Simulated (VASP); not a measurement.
Output of a VASP run:

File OSZICAR:
```
...
       N       E                     dE             d eps       ncg     rms          rms(c)
DAV:   1    -0.534688880816E+03   -0.52700E-03   -0.64660E-02   640   0.321E-01    0.859E-02
RMM:   2    -0.534688994619E+03   -0.11380E-03   -0.14583E-03   574   0.517E-02    0.403E-02
RMM:   3    -0.534689020679E+03   -0.26060E-04   -0.32902E-04   548   0.211E-02    0.287E-02
RMM:   4    -0.534689022492E+03   -0.18133E-05   -0.10423E-04   476   0.112E-02    0.286E-02
RMM:   5    -0.534689019254E+03    0.32382E-05   -0.37772E-05   400   0.754E-03
   2 F= -.53468902E+03 E0= -.53468902E+03  d E =-.668547E-03
       N       E                     dE             d eps       ncg     rms          rms(c)
DAV:   1    -0.534689083970E+03   -0.61478E-04   -0.14695E-01   648   0.484E-01    0.129E-01
RMM:   2    -0.534689327273E+03   -0.24330E-03   -0.32416E-03   579   0.775E-02    0.598E-02
RMM:   3    -0.534689381711E+03   -0.54438E-04   -0.72388E-04   588   0.314E-02    0.414E-02
RMM:   4    -0.534689385042E+03   -0.33311E-05   -0.22351E-04   500   0.160E-02    0.422E-02
RMM:   5    -0.534689374076E+03    0.10966E-04   -0.76153E-05   445   0.107E-02    0.125E-02
RMM:   6    -0.534689374093E+03   -0.17186E-07   -0.31389E-05   361   0.614E-03
   3 F= -.53468937E+03 E0= -.53468937E+03  d E =-.102339E-02
       N       E                     dE             d eps       ncg     rms          rms(c)
DAV:   1    -0.534689676163E+03   -0.30209E-03   -0.33290E-02   640   0.245E-01    0.559E-02
RMM:   2    -0.534689732272E+03   -0.56108E-04   -0.76664E-04   557   0.380E-02    0.219E-02
RMM:   3    -0.534689746494E+03   -0.14222E-04   -0.17919E-04   517   0.153E-02    0.188E-02
RMM:   4    -0.534689747082E+03   -0.58789E-06   -0.41104E-05   405   0.699E-03
   4 F= -.53468975E+03 E0= -.53468975E+03  d E =-.372988E-03
       N       E                     dE             d eps       ncg     rms          rms(c)
DAV:   1    -0.534689840875E+03   -0.94381E-04   -0.10619E-01   592   0.438E-01    0.998E-02
RMM:   2    -0.534690010695E+03   -0.16982E-03   -0.22818E-03   578   0.668E-02    0.401E-02
RMM:   3    -0.534690056691E+03   -0.45996E-04   -0.55442E-04   594   0.269E-02    0.381E-02
RMM:   4    -0.534690054030E+03    0.26609E-05   -0.13758E-04   496   0.126E-02    0.318E-02
RMM:   5    -0.534690048343E+03    0.56874E-05   -0.47272E-05   424   0.811E-03
   5 F= -.53469005E+03 E0= -.53469005E+03  d E =-.674250E-03
       N       E                     dE             d eps       ncg     rms          rms(c)
DAV:   1    -0.534690046628E+03    0.74023E-05   -0.45540E-03   656   0.912E-02    0.238E-02
RMM:   2    -0.534690052425E+03   -0.57970E-05   -0.12266E-04   478   0.151E-02    0.110E-02
RMM:   3    -0.534690054092E+03   -0.16665E-05   -0.33972E-05   392   0.690E-03    0.815E-03
RMM:   4    -0.534690053706E+03    0.38581E-06   -0.84674E-06   277   0.362E-03
   6 F= -.53469005E+03 E0= -.53469005E+03  d E =-.679613E-03
       N       E                     dE             d eps       ncg     rms          rms(c)
DAV:   1    -0.534690251773E+03   -0.19768E-03   -0.31994E-02   592   0.226E-01    0.621E-02
RMM:   2    -0.534690317221E+03   -0.65448E-04   -0.83460E-04   542   0.382E-02    0.202E-02
RMM:   3    -0.534690333157E+03   -0.15935E-04   -0.18303E-04   509   0.151E-02    0.193E-02
RMM:   4    -0.534690335170E+03   -0.20140E-05   -0.40395E-05   381   0.674E-03
   7 F= -.53469034E+03 E0= -.53469034E+03  d E =-.281465E-03
```

### OUTCAR
```
------------------------ aborting loop because EDIFF is reached ----------------------------------------
  FORCE on cell =-STRESS in cart. coord.  units (eV):
  Direction    XX          YY          ZZ          XY          YZ          ZX
  --------------------------------------------------------------------------------------
  Total       -3.5502141     -3.5530642      2.4125786     -0.0024463     -0.0018659      0.0049985
  in kB       -2.9836071     -2.9860024      2.0275360     -0.0020559     -0.0015681      0.0042007
  external PRESSURE =      -1.3140245 kB  Pullay stress =       0.0000000 kB
  volume of cell :     1906.44
      direct lattice vectors                 reciprocal lattice vectors
     4.979436268  2.874879285 22.195883824     0.100412973  0.057973449  0.015017800
    -4.979436268  2.874879285 22.195883824    -0.100412973  0.057973449  0.015017800
     0.000000000 -5.749758570 22.195883824     0.000000000 -0.115946897  0.015017800
 POSITION                                       TOTAL-FORCE (eV/Angst)
 -----------------------------------------------------------------------------------
     -0.00000      0.00006     14.79919        -0.000082     -0.000277      0.011032
     -0.00000     -1.91697     22.19787        -0.000145      0.000113      0.003793
     -0.00310     -3.78427     29.59238         0.000201      0.013172      0.003886
     -1.66017      0.95853     22.19787         0.000092     -0.000018      0.003742
     -1.61293     -0.93209     29.54953         0.000244     -0.000422     -0.004221
     -1.65929     -2.87501     36.99457         0.001298     -0.000188      0.003590
     -3.27810      1.88807     29.59214         0.011786     -0.005537      0.002115
     -3.31949      0.00057     36.99458         0.000872      0.000730      0.004247
     -3.31960     -1.91655     44.39532         0.000009      0.000024      0.003941
      1.66015      0.95851     22.19786        -0.000169     -0.000077      0.003701
      1.60585     -0.93233     29.55091         0.002469      0.001586     -0.006444
      1.65927     -2.87502     36.99458        -0.001426     -0.000026      0.003643
     -0.00358      1.85428     29.55019         0.002085      0.002541     -0.007591
     -0.00001      0.00004     36.99470        -0.000147     -0.001292      0.003556
      0.00002     -1.91618     44.39379        -0.000111      0.000351      0.004398
     -1.66024      2.87449     36.99457        -0.000153     -0.001150      0.004078
     -1.65951      0.95815     44.39381         0.000242     -0.000214      0.004410
     -1.66428     -0.96235     51.81584        -0.002853     -0.001076      0.009584
      3.27264      1.88813     29.59299        -0.014138     -0.006186      0.003987
      3.31947      0.00058     36.99458        -0.001147      0.000789      0.004130
      3.31959     -1.91655     44.39530        -0.000183      0.000238      0.004688
      1.66023      2.87451     36.99456        -0.000117     -0.001122      0.004068
      1.65951      0.95816     44.39383        -0.000335     -0.000264      0.004514
      1.65816     -0.96245     51.81499         0.001080     -0.001666      0.014694
      0.00000      3.83318     44.39535        -0.000132     -0.000074      0.004101
     -0.00308      1.91520     51.81530        -0.001269      0.004075      0.013072
     -0.00001      0.00002     59.18941         0.000021      0.000053      0.011876
     -0.00243     -0.00229      9.02360        -0.002729     -0.001766     -0.004119
     -0.00301     -0.00229      5.76911         0.001908     -0.000872     -0.001075
     -0.00001     -1.91665     16.45706         0.000001      0.000697     -0.005995
     -0.00000     -1.91612     13.14104        -0.000120     -0.001866     -0.005376
     -0.00000     -3.83278     23.85701        -0.000110      0.001002     -0.001739
     -0.00001     -3.83369     20.54108         0.000111     -0.000502     -0.001809
     -1.65990      0.95835     16.45705         0.000613     -0.000287     -0.005803
     -1.65946      0.95812     13.14099        -0.001227      0.000626     -0.005013
     -1.66017     -0.95847     23.85529        -0.000047     -0.000068     -0.001296
     -1.66040     -0.95861     20.53991        -0.000386     -0.000234     -0.001365
     -1.62909     -2.81975     31.25653         0.007514      0.003274      0.003069
     -1.68138     -2.86076     27.93058        -0.005346      0.009339     -0.000463
     -3.31929      1.91644     23.85703         0.001057     -0.000548     -0.001646
     -3.32011      1.91688     20.54108        -0.000852      0.000449     -0.000991
     -3.25568     -0.00181     31.25655         0.007238      0.001672      0.005392
     -3.31755     -0.02701     27.93039         0.008399     -0.010520      0.002867
     -3.32017     -1.91690     38.65204        -0.000661     -0.000075     -0.003695
     -3.31880     -1.91609     35.33720         0.000844      0.000688     -0.006681
      1.65989      0.95835     16.45709        -0.000667     -0.000255     -0.006104
      1.65947      0.95811     13.14102         0.001013      0.000720     -0.005187
      1.66016     -0.95848     23.85527         0.000084     -0.000106     -0.001182
      1.66041     -0.95864     20.53990         0.000225     -0.000024     -0.001415
      1.62232     -2.82078     31.25768        -0.004984      0.007799      0.000790
      1.67532     -2.86019     27.93141         0.004808      0.008768     -0.000834
      0.00001      1.91704     23.85526        -0.000132      0.000649     -0.001249
     -0.00001      1.91730     20.53991         0.000004      0.000266     -0.001412
     -0.00331     -0.00412     27.88135        -0.000409      0.001771     -0.024972
     -0.00003     -1.91622     38.65275        -0.000207      0.000705     -0.003653
     -0.00002     -1.91635     35.33614         0.000052      0.000028     -0.003657
...
```
(Selected blocks of OUTCAR.)

**POSCAR**
```
Mo27Se53
1
    4.9794362679     2.8748792850    22.1958838242
   -4.9794362679     2.8748792850    22.1958838242
    0.0000000000    -5.7497585703    22.1958838242
Mo Se
27 53
Direct
  0.2222583995   0.2222574245   0.2222512678
  0.2222374362   0.2222360843   0.5556214748
  0.2250993885   0.2257828440   0.8824508037
  0.2222366512   0.5556254265   0.2222324009
  0.2273446618   0.5519621824   0.5520624902
  0.2223119117   0.5555258073   0.8889155151
  0.2250705200   0.8824262820   0.2257819080
  0.2223100817   0.8889220324   0.5555210296
  0.2222754002   0.8889329763   0.8889354900
  0.5556269198   0.2222361581   0.2222323706
  0.5512616163   0.2282197919   0.5520875026
  0.5555262100   0.2223109321   0.8889166437
  0.5511762349   0.5517716584   0.2285305457
  0.5555934588   0.5555890777   0.5555850487
  0.5556117883   0.5556129788   0.8888691044
  0.5555277610   0.8889223315   0.2223053576
  0.5556110142   0.8888733832   0.5556086720
  0.5549246151   0.8894303606   0.8898821505
  0.8816518519   0.2257592034   0.2259832183
  0.8889233384   0.2223091605   0.5555199352
  0.8889371645   0.2222725748   0.8889354523
  0.8889234976   0.5555223639   0.2223070757
  0.8888776727   0.5556127691   0.5556055858
  0.8889480544   0.5553050532   0.8898944213
  0.8889383208   0.8889387794   0.2222670274
  0.8890257939   0.8896438977   0.5555283141
  0.8888989756   0.8889024528   0.8888998090
  0.1349836416   0.1357211229   0.1357356904
  0.0861185160   0.0871786554   0.0870027932
  0.1360452094   0.1360463872   0.4693708956
  0.0862639036   0.0862618522   0.4195378215
  0.1360777359   0.1360703493   0.8026768048
  0.0862434633   0.0862446669   0.7529468176
  0.1360448490   0.4693758596   0.1360419189
  0.0862618723   0.4195417593   0.0862593343
  0.1359747816   0.4693994292   0.4693953266
  0.0861535776   0.4196239804   0.4196219275
  0.1418958851   0.4698959335   0.7964789137
  0.0852668073   0.4223120044   0.7506403158
  0.1360756919   0.8026804409   0.1360680524
  0.0862438674   0.7529499250   0.0862405302
  0.1420685356   0.7964011745   0.4697849756
  0.0852711224   0.7505516646   0.4224032466
  0.1359528592   0.8027358610   0.8027314216
  0.0863845481   0.7528435792   0.7528386236
  0.4693756079   0.1360461559   0.1360415443
  0.4195422589   0.0862619220   0.0862590110
  0.4694015741   0.1359684407   0.4693987657
  0.4196247990   0.0861548714   0.4196193210
  0.4691634131   0.1424546364   0.7967399837
  0.4219793708   0.0859401565   0.7504728533
  0.4693998811   0.4694019537   0.1359670835
  0.4196255822   0.4196229062   0.0861507489
  0.4182913478   0.4187393388   0.4193187516
  0.4694103356   0.4694098065   0.8026531444
  0.4195882402   0.4195866707   0.7528576475
  0.4690521629   0.7963177471   0.1429490143
  0.4218920217   0.7501824847   0.0862278473
  0.4694119145   0.8026552017   0.4694068862
  0.4195898582   0.7528638053   0.4195802672
  0.4694270139   0.8026975116   0.8026928773
  0.4195630514   0.7529264065   0.7529241862
  0.8026814145   0.1360726481   0.1360715892
  0.7529512943   0.0862450305   0.0862386674
  0.7958765987   0.1425493536   0.4700008560
  0.7495375492   0.0862326191   0.4225916566
  0.8027392482   0.1359528127   0.8027281213
  0.7528446381   0.0863815211   0.7528405043
  0.7957134411   0.4698345683   0.1428129893
  0.7495410612   0.4222010403   0.0865386972
  0.8026577562   0.4694083860   0.4694057392
  0.7528618809   0.4195867845   0.4195833862
  0.8026954672   0.4694292694   0.8026936379
  0.7529314183   0.4195619172   0.7529228106
  0.8027395769   0.8027357296   0.1359457209
  0.7528437605   0.7528460029   0.0863776168
  0.8026950477   0.8026989917   0.4694235292
  0.7529295115   0.7529276315   0.4195578644
  0.8028260556   0.8030090402   0.8033525048
  0.7528652401   0.7533820050   0.7535291501
```

Problem. Write an INCAR and KPOINTS that could have produced this output.

Solution. This is not unique; one that fits is the input of the run itself, PBE GGA, plane waves, VASP's PBE PAW potentials (set 64).

### INCAR
```
IBRION=2   # conjugate gradients
LASPH=.TRUE.
NELMIN=4
LCHARG=.FALSE.
EDIFF=1E-5   # SCF stop (eV)
LREAL=Auto
ENCUT=400
NELM=100
NSW=120
PREC=Normal
ISYM=0
LWAVE=.FALSE.
SYSTEM=Mo27Se53
GGA=PE   # PBE
SIGMA=0.05   # width (eV)
LMAXMIX=4   # l cut-off of mixed one-centre charges
ISMEAR=0
ISIF=2
EDIFFG=-0.03   # ionic stop
ALGO=Fast
```

### KPOINTS
```
Automatic mesh
0
Gamma
1 1 1
0 0 0
```

POTCAR, in this order: Mo Se (PBE.64 set). Program: vasp_gam.

The supercell is sampled at Γ alone, which is coarse: total energies, pressure and levels can be off, energies of defects by several tenths of an eV.

The cell is a supercell with a defect, built from a database entry that may be metastable or hypothetical: vac_Se. The run is not spin-polarised, so no state with unpaired spins was tried.
